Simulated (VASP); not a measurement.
**YSb: single point with r2SCAN**

YSb:

```
CELL_PARAMETERS angstrom
3.80243 0.00000 0.00000
0.00000 3.80243 0.00000
0.00000 0.00000 3.80243
ATOMIC_POSITIONS crystal
Y 0.00000 0.00000 0.00000
Sb 0.50000 0.50000 0.50000
```

The cell was built by a generator and needn't be a form met in nature.

```json
{"Program": "VASP 6.6.1", "Task": "single point", "Functional": "r2SCAN", "Potentials or basis": "VASP PAW PBE potentials, release 64 (Y_sv, Sb)", "Cutoff": "520 eV", "k mesh": "6 × 6 × 6", "Occupations": "fermi-dirac, width 0.02 eV", "Spin": "no spin polarisation", "Dipole correction": "no", "Further INCAR settings": "ALGO = Normal; EDIFF = 1e-06; NBANDS = 15"}
```

```json
{
  "Pressure": "0.2 GPa",
  "Band gap on the k mesh": "none (metal or under the smearing width)"
}
```

Levels at points of the mesh, in eV from the Fermi level:
| k point | band 4 | band 5 | band 6 | band 7 | band 8 | band 9 | band 10 | band 11 | band 12 | band 13 |
| --- | --- | --- | --- | --- | --- | --- | --- | --- | --- | --- |
| (0.00, 0.00, 0.00) | -24.17 | -11.10 | -0.56 | -0.56 | 0.23 | 0.23 | 0.23 | 3.20 | 3.20 | 3.20 |
| (0.50, 0.00, 0.00) | -24.15 | -9.61 | -5.43 | -0.81 | -0.81 | 0.23 | 3.41 | 4.25 | 5.20 | 5.61 |
| (0.50, 0.50, 0.00) | -24.13 | -9.12 | -3.46 | -3.46 | -0.74 | 1.72 | 1.72 | 1.79 | 2.93 | 4.57 |
| (0.50, 0.50, 0.50) | -24.29 | -7.69 | -4.08 | -4.08 | -4.08 | 2.93 | 2.93 | 2.93 | 4.68 | 4.68 |

Wall time 35 s on 1 thread of AMD EPYC 9R45 (Zen 5), with other jobs on the host, peak memory 0.15 GiB.

Caveat: the PAW data sets were made with another functional, which shifts forces and pressure a little. Spin-orbit coupling is left out, which matters for the levels of Sb.
